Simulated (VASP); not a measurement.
```xyz
2
Lattice="1.5785 -2.7340 0.0000 1.5785 2.7340 0.0000 0.0000 0.0000 4.9916" Properties=species:S:1:pos:R:3 pbc="T T T"
Hf     1.5785     0.9114     1.2479
Hf     1.5785    -0.9114     3.7437
```

The numbers are results of PBEsol GGA, VASP's PBE PAW potentials (set 64) (plane waves; VASP), not measurements. Settings: 480 eV cut-off, 18×18×10 Γ-centred mesh, first-order Methfessel-Paxton smearing of 0.10 eV, potentials Hf_pv.

Each row applies one change to this cell, which was relaxed at other settings and keeps the small stress of the first row; at a fixed cut-off the stress holds a Pulay part, so it need not integrate to ΔE exactly. Stress is in GPa, positive when the cell is compressed.

```
change                      ΔE (meV/atom)    σxx    σyy    σzz  largest shear component, with its sign (GPa)  largest force (eV/Å)
--------------------------  -------------  -----  -----  -----  --------------------------------------------  --------------------
none                                  0.0  -0.11  -0.11   0.01                                          0.00                 0.000
isotropic strain of +0.5 %            1.8  -1.74  -1.74  -1.76                                          0.00                 0.000
isotropic strain of -0.5 %            1.7   1.63   1.63   1.88                                          0.00                 0.000
isotropic strain of +1.0 %            6.9  -3.28  -3.28  -3.43                                          0.00                 0.000
isotropic strain of -1.0 %            7.1   3.48   3.48   3.85                                          0.00                 0.000
isotropic strain of +1.5 %           15.3  -4.74  -4.74  -4.99                                          0.00                 0.000
isotropic strain of -1.5 %           16.2   5.44   5.44   5.91                                          0.00                 0.000
isotropic strain of +2.0 %           26.8  -6.13  -6.13  -6.46                                          0.00                 0.000
isotropic strain of -2.0 %           29.3   7.50   7.50   8.09                                          0.00                 0.000
isotropic strain of +2.5 %           41.3  -7.44  -7.44  -7.83                                          0.00                 0.000
isotropic strain of -2.5 %            [?]    [?]    [?]    [?]                                           [?]                   [?]
isotropic strain of +3.0 %           58.7  -8.67  -8.67  -9.11                                          0.00                 0.000
isotropic strain of -3.0 %            [?]    [?]    [?]    [?]                                           [?]                   [?]
```

Q: Complete the blanks.

A: 
- isotropic strain of -2.5 %, ΔE (meV/atom): 46.3
- isotropic strain of -2.5 %, σxx: 9.68
- isotropic strain of -2.5 %, σyy: 9.68
- isotropic strain of -2.5 %, σzz: 10.39
- isotropic strain of -2.5 %, largest shear component, with its sign (GPa): 0.00
- isotropic strain of -2.5 %, largest force (eV/Å): 0.000
- isotropic strain of -3.0 %, ΔE (meV/atom): 67.6
- isotropic strain of -3.0 %, σxx: 11.97
- isotropic strain of -3.0 %, σyy: 11.97
- isotropic strain of -3.0 %, σzz: 12.81
- isotropic strain of -3.0 %, largest shear component, with its sign (GPa): 0.00
- isotropic strain of -3.0 %, largest force (eV/Å): 0.000

Failed runs are left out, and for metals the shear rows, which the mesh's noise covers.

The compound is Hf in the hcp structure.
